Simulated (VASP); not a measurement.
These are PBEsol GGA, VASP's PBE PAW potentials (set 64) (plane waves; VASP 6.6.1) values and carry that method's errors.

A VASP calculation is set up with these files.

File POSCAR:
```
SrSe
1.0
  0.0000000000   3.1200000000   3.1200000000
  3.1200000000   0.0000000000   3.1200000000
  3.1200000000   3.1200000000   0.0000000000
Sr Se
1 1
direct
  0.0000000000   0.0000000000   0.0000000000
  0.5000000000   0.5000000000   0.5000000000
```

### KPOINTS
```
Automatic mesh
0
Gamma
7 7 7
0 0 0
```

**INCAR**
```
ALGO  =  Normal
EDIFF  =  1E-6
EDIFFG  =  -0.01
ENCUT  =  400
GGA  =  PS
IBRION  =  2
ISIF  =  3
ISMEAR  =  0
LASPH  =  .True.
LCHARG  =  .False.
LMAXMIX  =  4
LREAL  =  .False.
LWAVE  =  .False.
NELM  =  100
NSW  =  60
PREC  =  Accurate
SIGMA  =  0.05
SYSTEM  =  SrSe
```

POTCAR, in this order: Sr_sv Se (PBE.64 set). Program: vasp_std.

Q: Predict the energy per atom (σ→0), volume per atom.

A: 
```
Item                            Value
---------------------  --------------
energy per atom (σ→0)  -4.916 eV/atom
volume per atom        29.85 Å^3/atom
```

### OSZICAR
```
...
       N       E                     dE             d eps       ncg     rms          rms(c)
DAV:   1    -0.983284647081E+01   -0.11406E-02   -0.24630E-02   556   0.124E+00    0.256E-01
DAV:   2    -0.983206972822E+01    0.77674E-03   -0.19717E-03   600   0.363E-01    0.117E-01
DAV:   3    -0.983180389075E+01    0.26584E-03   -0.60867E-04   788   0.169E-01    0.100E-01
DAV:   4    -0.983180753555E+01   -0.36448E-05   -0.54269E-05   892   0.452E-02    0.556E-02
DAV:   5    -0.983181146216E+01   -0.39266E-05   -0.54408E-05   796   0.411E-02    0.962E-03
DAV:   6    -0.983181128302E+01    0.17914E-06   -0.99888E-07   384   0.833E-03
   3 F= -.98318113E+01 E0= -.98318113E+01  d E =-.255954E-02
```

The compound is SrSe in the rock salt structure. This run relaxes it. Symmetry was kept, so distortions that lower it aren't found.
